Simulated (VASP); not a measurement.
Level of theory: PBE GGA, VASP's PBE PAW potentials (set 64) (plane waves; VASP).

The input files of a VASP run:

File POSCAR:
```
Cu16CO
1
    5.1357214723     0.0000000000     0.0000000000
    0.0000000000     5.1357214723     0.0000000000
    0.0000000000     0.0000000000    19.5306480613
Cu C O
16 1 1
Direct
  0.2500000000   0.2500000000   0.3636841398
  0.7500000000   0.2500000000   0.3628246596
  0.2500000000   0.7500000000   0.3628246596
  0.7500000000   0.7500000000   0.3613349852
  0.9969753661   0.9969753661   0.4530992190
  0.5030246339   0.9969753661   0.4530992190
  0.9969753661   0.5030246339   0.4530992190
  0.5030246339   0.5030246339   0.4530992190
  0.2500000000   0.2500000000   0.5409810668
  0.7500000000   0.2500000000   0.5470171720
  0.2500000000   0.7500000000   0.5470171720
  0.7500000000   0.7500000000   0.5502714469
  0.0033668745   0.0033668745   0.6395241129
  0.4966331255   0.0033668745   0.6395241129
  0.0033668745   0.4966331255   0.6395241129
  0.4966331255   0.4966331255   0.6395241129
  0.2500000000   0.2500000000   0.6997223103
  0.2500000000   0.2500000000   0.7610450603
```

**INCAR**
```
ALGO  =  Normal
DIPOL  =  0.5 0.5 0.5
EDIFF  =  1E-6
ENCUT  =  400
GGA  =  PE
IDIPOL  =  3
ISMEAR  =  1
LASPH  =  T
LCHARG  =  F
LDIPOL  =  T
LMAXMIX  =  4
LORBIT  =  11
LREAL  =  F
LVHAR  =  T
LWAVE  =  F
NELM  =  100
NELMIN  =  4
PREC  =  Normal
SIGMA  =  0.1
SYSTEM  =  Cu16CO
```

**KPOINTS**
```
Automatic mesh
0
Gamma
5 5 1
0 0 0
```

POTCAR, in this order: Cu C O (PBE.64 set). Program: vasp_std. Read from the step before: WAVECAR.

Output of the run:

File OSZICAR:
```
       N       E                     dE             d eps       ncg     rms          rms(c)
DAV:   1    -0.704497240101E+02   -0.70450E+02   -0.47627E-04  2487   0.270E-01    0.398E-02
DAV:   2    -0.704507253712E+02   -0.10014E-02   -0.80777E-03  2275   0.169E+00    0.146E-01
DAV:   3    -0.704496084178E+02    0.11170E-02   -0.48997E-03  1763   0.151E+00    0.185E-02
DAV:   4    -0.704496175117E+02   -0.90939E-05   -0.58024E-05  1973   0.134E-01    0.350E-03
DAV:   5    -0.704496194933E+02   -0.19815E-05   -0.14062E-05  1795   0.390E-02    0.197E-03
DAV:   6    -0.704496196286E+02   -0.13529E-06   -0.12211E-06   780   0.179E-02
   1 F= -.70449620E+02 E0= -.70449422E+02  d E =-.593439E-03
```

### OUTCAR
```
------------------------ aborting loop because EDIFF is reached ----------------------------------------
  FORCE on cell =-STRESS in cart. coord.  units (eV):
  Direction    XX          YY          ZZ          XY          YZ          ZX
  --------------------------------------------------------------------------------------
  Total       -6.4626284     -6.4626284     -1.8946168      0.0000000      0.0000000      0.0000000
  in kB      -20.1001912    -20.1001912     -5.8926737      0.0000000      0.0000000      0.0000000
  external PRESSURE =     -15.3643520 kB  Pullay stress =       0.0000000 kB
  volume of cell :      515.13
      direct lattice vectors                 reciprocal lattice vectors
     5.135721472  0.000000000  0.000000000     0.194714609  0.000000000  0.000000000
     0.000000000  5.135721472  0.000000000     0.000000000  0.194714609  0.000000000
     0.000000000  0.000000000 19.530648061     0.000000000  0.000000000  0.051201578
 POSITION                                       TOTAL-FORCE (eV/Angst)
 -----------------------------------------------------------------------------------
      1.28393      1.28393      7.10299         0.000000      0.000000      0.003247
      3.85179      1.28393      7.08620        -0.000000      0.000000      0.004604
      1.28393      3.85179      7.08620         0.000000     -0.000000      0.004604
      3.85179      3.85179      7.05711        -0.000000     -0.000000      0.009934
      5.12019      5.12019      8.84932         0.002979      0.002979     -0.001209
      2.58339      5.12019      8.84932        -0.002979      0.002979     -0.001209
      5.12019      2.58339      8.84932         0.002979     -0.002979     -0.001209
      2.58339      2.58339      8.84932        -0.002979     -0.002979     -0.001209
      1.28393      1.28393     10.56571        -0.000000     -0.000000      0.011509
      3.85179      1.28393     10.68360        -0.000000     -0.000000      0.002456
      1.28393      3.85179     10.68360        -0.000000      0.000000      0.002456
      3.85179      3.85179     10.74716         0.000000      0.000000     -0.010213
      0.01729      0.01729     12.49032         0.002541      0.002541     -0.001784
      2.55057      0.01729     12.49032        -0.002541      0.002541     -0.001784
      0.01729      2.55057     12.49032         0.002541     -0.002541     -0.001784
      2.55057      2.55057     12.49032        -0.002541     -0.002541     -0.001784
      1.28393      1.28393     13.66603        -0.000000     -0.000000     -0.018876
      1.28393      1.28393     14.86370         0.000000      0.000000      0.002250
 -----------------------------------------------------------------------------------
    total drift:                                0.000000      0.000000      0.070834
  FREE ENERGIE OF THE ION-ELECTRON SYSTEM (eV)
  ---------------------------------------------------
  free  energy   TOTEN  =       -70.4496196286 eV

  energy  without entropy=      -70.4490261892  energy(sigma->0) =      -70.44942182

 total charge

# of ion       s       p       d       tot
------------------------------------------
    1        0.446   0.260   9.207   9.912
    2        0.436   0.264   9.207   9.907
    3        0.436   0.264   9.207   9.907
    4        0.445   0.254   9.214   9.913
    5        0.442   0.379   9.172   9.993
    6        0.442   0.379   9.172   9.993
    7        0.442   0.379   9.172   9.993
    8        0.442   0.379   9.172   9.993
    9        0.454   0.352   9.193  10.000
   10        0.433   0.379   9.167   9.980
   11        0.433   0.379   9.167   9.980
   12        0.446   0.378   9.160   9.984
   13        0.435   0.318   9.183   9.935
   14        0.435   0.318   9.183   9.935
   15        0.435   0.318   9.183   9.935
   16        0.435   0.318   9.183   9.935
   17        0.914   1.546   0.000   2.459
   18        1.637   3.495   0.000   5.132
--------------------------------------------------
tot          9.589  10.357 146.941 166.888
```
(Selected blocks of OUTCAR.)

**OUTCAR**
```
 val. band max:        0.0212702549   @ k =   0.0000   0.0000   0.0000

 cond. band min:       0.1112019377   @ k =   0.4000   0.4000   0.0000


 Fermi energy:         0.0714283770

 k-point     1 :       0.0000    0.0000    0.0000
  band No.  band energies     occupation
      1     -22.9883      2.00000
      2     -10.2321      2.00000
      3      -8.5004      2.00000
      4      -7.2530      2.00000
      5      -6.6186      2.00000
      6      -6.6186      2.00000
      7      -6.2507      2.00000
      8      -4.8259      2.00000
      9      -4.7829      2.00000
     10      -4.7813      2.00000
     11      -4.7813      2.00000
     12      -4.7631      2.00000
     13      -4.5589      2.00000
     14      -4.4499      2.00000
     15      -4.3837      2.00000
     16      -4.1743      2.00000
     17      -4.1743      2.00000
     18      -4.1597      2.00000
     19      -4.1565      2.00000
     20      -4.1354      2.00000
     21      -4.0904      2.00000
     22      -4.0904      2.00000
     23      -3.7982      2.00000
     24      -3.7422      2.00000
     25      -3.6266      2.00000
     26      -3.5489      2.00000
     27      -3.5489      2.00000
     28      -3.2874      2.00000
     29      -3.1401      2.00000
     30      -3.1401      2.00000
     31      -3.0866      2.00000
     32      -3.0866      2.00000
     33      -3.0853      2.00000
     34      -3.0792      2.00000
     35      -3.0606      2.00000
     36      -2.9339      2.00000
     37      -2.8659      2.00000
     38      -2.8659      2.00000
     39      -2.8286      2.00000
     40      -2.8080      2.00000
     41      -2.8054      2.00000
     42      -2.7896      2.00000
     43      -2.7896      2.00000
     44      -2.7596      2.00000
     45      -2.7596      2.00000
     46      -2.6973      2.00000
     47      -2.6469      2.00000
     48      -2.6469      2.00000
     49      -2.6235      2.00000
     50      -2.5614      2.00000
     51      -2.5614      2.00000
...
```

At this cut-off the stress carries a Pulay error, which pulls relaxed volumes low.

The cell is a thin slab with vacuum, built from Cu (fcc): (100) face, CO adsorbed.
